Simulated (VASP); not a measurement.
OSZICAR of a VASP run on Ga₃₁P₃₂:

OSZICAR:
```
       N       E                     dE             d eps       ncg     rms          rms(c)
DAV:   1    -0.339154148144E+03   -0.33915E+03   -0.16709E+01   636   0.107E+01    0.105E+01
DAV:   2    -0.339336588722E+03   -0.18244E+00   -0.62443E-01   714   0.136E+00    0.699E+00
DAV:   3    -0.339363792327E+03   -0.27204E-01   -0.10784E-01   711   0.614E-01    0.408E+00
DAV:   4    -0.339369624040E+03   -0.58317E-02   -0.42227E-02   711   0.371E-01    0.232E+00
DAV:   5    -0.339365037571E+03    0.45865E-02   -0.89786E-03   732   0.185E-01    0.132E+00
DAV:   6    -0.339363277826E+03    0.17597E-02   -0.36251E-03   714   0.108E-01    0.721E-01
DAV:   7    -0.339362798230E+03    0.47960E-03   -0.97108E-04   735   0.537E-02    0.395E-01
DAV:   8    -0.339362637031E+03    0.16120E-03   -0.37531E-04   756   0.325E-02    0.215E-01
DAV:   9    -0.339362628573E+03    0.84575E-05   -0.26551E-04   702   0.217E-02    0.115E-01
DAV:  10    -0.339362651321E+03   -0.22748E-04   -0.17399E-04   630   0.133E-02    0.641E-02
DAV:  11    -0.339362679604E+03   -0.28284E-04   -0.16367E-04   609   0.116E-02    0.362E-02
DAV:  12    -0.339362710546E+03   -0.30941E-04   -0.15645E-04   486   0.103E-02    0.224E-02
DAV:  13    -0.339362740746E+03   -0.30201E-04   -0.15638E-04   537   0.994E-03    0.169E-02
DAV:  14    -0.339362770890E+03   -0.30144E-04   -0.15927E-04   432   0.975E-03    0.147E-02
DAV:  15    -0.339362801194E+03   -0.30304E-04   -0.16370E-04   492   0.972E-03    0.142E-02
DAV:  16    -0.339362831833E+03   -0.30639E-04   -0.16810E-04   432   0.982E-03    0.140E-02
DAV:  17    -0.339362863087E+03   -0.31253E-04   -0.17414E-04   522   0.101E-02    0.142E-02
DAV:  18    -0.339362895142E+03   -0.32056E-04   -0.17934E-04   447   0.102E-02    0.143E-02
DAV:  19    -0.339362928106E+03   -0.32963E-04   -0.18603E-04   519   0.104E-02    0.146E-02
DAV:  20    -0.339362961985E+03   -0.33879E-04   -0.19054E-04   450   0.104E-02    0.148E-02
DAV:  21    -0.339362996799E+03   -0.34814E-04   -0.19758E-04   546   0.106E-02    0.151E-02
DAV:  22    -0.339363032490E+03   -0.35690E-04   -0.20161E-04   450   0.106E-02    0.153E-02
DAV:  23    -0.339363068991E+03   -0.36501E-04   -0.20809E-04   528   0.109E-02    0.156E-02
DAV:  24    -0.339363106415E+03   -0.37424E-04   -0.21346E-04   513   0.111E-02    0.158E-02
DAV:  25    -0.339363144689E+03   -0.38274E-04   -0.21861E-04   528   0.110E-02    0.160E-02
DAV:  26    -0.339363183692E+03   -0.39003E-04   -0.22205E-04   513   0.111E-02    0.163E-02
DAV:  27    -0.339363223347E+03   -0.39655E-04   -0.22654E-04   555   0.112E-02    0.165E-02
DAV:  28    -0.339363263494E+03   -0.40147E-04   -0.22891E-04   495   0.112E-02    0.167E-02
DAV:  29    -0.339363303973E+03   -0.40479E-04   -0.23187E-04   546   0.114E-02    0.168E-02
DAV:  30    -0.339363344743E+03   -0.40769E-04   -0.23381E-04   540   0.115E-02    0.170E-02
DAV:  31    -0.339363385705E+03   -0.40962E-04   -0.23548E-04   537   0.115E-02    0.170E-02
DAV:  32    -0.339363426692E+03   -0.40986E-04   -0.23505E-04   513   0.115E-02    0.172E-02
DAV:  33    -0.339363467565E+03   -0.40873E-04   -0.23522E-04   546   0.115E-02    0.172E-02
DAV:  34    -0.339363508143E+03   -0.40578E-04   -0.23325E-04   546   0.115E-02    0.172E-02
DAV:  35    -0.339363548275E+03   -0.40132E-04   -0.23169E-04   549   0.115E-02    0.172E-02
DAV:  36    -0.339363587878E+03   -0.39603E-04   -0.22846E-04   504   0.116E-02    0.172E-02
DAV:  37    -0.339363626845E+03   -0.38967E-04   -0.22573E-04   579   0.115E-02    0.171E-02
DAV:  38    -0.339363665016E+03   -0.38171E-04   -0.22029E-04   513   0.114E-02    0.170E-02
DAV:  39    -0.339363702240E+03   -0.37223E-04   -0.21575E-04   513   0.113E-02    0.168E-02
DAV:  40    -0.339363738420E+03   -0.36180E-04   -0.20997E-04   543   0.112E-02    0.167E-02
DAV:  41    -0.339363773455E+03   -0.35035E-04   -0.20367E-04   540   0.111E-02    0.165E-02
DAV:  42    -0.339363807268E+03   -0.33812E-04   -0.19702E-04   477   0.111E-02    0.163E-02
DAV:  43    -0.339363839894E+03   -0.32626E-04   -0.19085E-04   534   0.110E-02    0.160E-02
DAV:  44    -0.339363871187E+03   -0.31293E-04   -0.18210E-04   459   0.107E-02    0.158E-02
DAV:  45    -0.339363901104E+03   -0.29917E-04   -0.17533E-04   531   0.106E-02    0.155E-02
DAV:  46    -0.339363929596E+03   -0.28492E-04   -0.16644E-04   462   0.104E-02    0.152E-02
DAV:  47    -0.339363956675E+03   -0.27079E-04   -0.15936E-04   486   0.104E-02    0.149E-02
DAV:  48    -0.339363982361E+03   -0.25686E-04   -0.15075E-04   468   0.102E-02    0.145E-02
DAV:  49    -0.339364006596E+03   -0.24235E-04   -0.14281E-04   471   0.100E-02    0.141E-02
DAV:  50    -0.339364029431E+03   -0.22835E-04   -0.13501E-04   432   0.992E-03
   1 F= -.33936403E+03 E0= -.33936395E+03  d E =-.163985E-03  mag=     3.0000
```

Task: Which electronic solver shows in the log?

Result: It is blocked Davidson (ALGO = Normal, or the opening steps of other solvers). The INCAR had ALGO = Normal.

Task: How was spin treated?

Result: Collinear spin (ISPIN = 2): the summary line carries one mag value, 3.00 μB in the cell.

Task: Can the final energy be trusted as converged?

Result: Convergence was not reached. It stopped with EDIFF = 1E-5, NELM = 50 (HSE06 screened hybrid, plane waves, VASP's PBE PAW potentials (set 64)). The cell is charged, with a uniform compensating background. The supercell is sampled at Γ alone, which is coarse: total energies, pressure and levels can be off, energies of defects by several tenths of an eV.

The cell is a supercell with a defect, built from GaP (zinc blende): vac_Ga, charge +2. The cell's shape comes from a PBE relaxation. The total moment is imposed (NUPDOWN), so this need not be the lowest spin state.
